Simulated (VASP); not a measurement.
A 63-atom supercell of MgO (rock salt) holds Mg vacancy in charge state +0. It is relaxed twice: once without spin polarisation (0 μB, both spins sharing each level equally), and once spin-polarised with the total moment held at 2 μB. An open-shell singlet, with the spins of the two holes opposed, was not tried. Level of theory: PBE GGA, VASP's PBE PAW potentials (set 64) (plane waves; VASP). Run with PREC = Normal, LREAL = Auto, ISYM = 0, EDIFF = 1E-5, 400 eV cut-off, 1×1×1 Γ-centred mesh, Gaussian smearing of 0.050 eV, potentials Mg O.

The supercell is sampled at Γ alone, which is coarse: total energies, pressure and levels can be off, energies of defects by several tenths of an eV.

Q: Which spin state lies lower, and by how much?

A: The state with 2 μB lies lower than the unpolarised one, by 0.04 eV (energies extrapolated to zero smearing). That is within the error of the method: the smearing's entropy terms alone are 0.08 eV without spin polarisation and 0.04 eV at 2 μB. It doesn't tell whether an open-shell singlet would lie lower still.

The cell is a supercell with a defect, built from MgO (rock salt).
